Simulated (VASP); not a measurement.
Input:

```
CELL_PARAMETERS angstrom
      4.02163     0.00000     0.00000
      0.00000     4.02163     0.00000
      0.00000     0.00000     4.02163
ATOMIC_POSITIONS crystal
  Sr 0.00000 0.00000 0.00000
  Ta 0.50000 0.50000 0.50000
  O  0.50000 0.50000 0.00000
  O  0.00000 0.50000 0.50000
  O  0.50000 0.00000 0.50000
```

All values below come from PBEsol GGA, VASP's PBE PAW potentials (set 64) (plane waves; VASP). Run with 520 eV cut-off, 9×9×9 Γ-centred mesh, tetrahedra with Blöchl corrections, potentials Sr_sv Ta_pv O.

Unless said otherwise, spin-orbit coupling is left out, though it shifts the bands of the heavy elements here.

Tabulate the total density of states (states/eV per cell) against energy (eV; zero at the valence-band maximum or, without a gap, the Fermi level).

| E (eV) | DOS (states/eV) |
|---|---|
| -9.96 | 0.00 |
| -9.57 | 0.00 |
| -9.28 | 0.12 |
| -8.89 | 2.03 |
| -8.60 | 2.64 |
| -8.21 | 4.17 |
| -7.92 | 3.42 |
| -7.53 | 3.77 |
| -7.24 | 5.14 |
| -6.85 | 5.24 |
| -6.56 | 2.64 |
| -6.17 | 1.97 |
| -5.88 | 2.06 |
| -5.49 | 5.73 |
| -5.10 | 5.70 |
| -4.81 | 2.93 |
| -4.42 | 1.98 |
| -4.13 | 0.00 |
| -3.74 | 0.00 |
| -3.45 | 0.00 |
| -3.06 | 0.00 |
| -2.77 | 0.00 |
| -2.38 | 0.00 |
| -2.08 | 0.00 |
| -1.70 | 0.00 |
| -1.40 | 0.01 |
| -1.01 | 0.55 |
| -0.63 | 0.86 |
| -0.33 | 0.93 |
| 0.06 | 1.27 |
| 0.35 | 1.34 |
| 0.74 | 1.57 |
| 1.03 | 2.29 |
| 1.42 | 3.72 |
| 1.71 | 2.80 |
| 2.10 | 1.82 |
| 2.39 | 1.55 |
| 2.78 | 0.91 |
The run held only 23 bands, so the table stops below 3 eV, and its topmost rows may already miss some empty states.
Within 2 eV below the Fermi level the largest weight inside VASP's projection spheres is Ta d.

The structure comes from a computed database's SrTaO3 entry (Pm-3m); how it stands against other phases isn't given here. It was relaxed first. The electron count is odd and the run is not spin-polarised, which forces a metal.
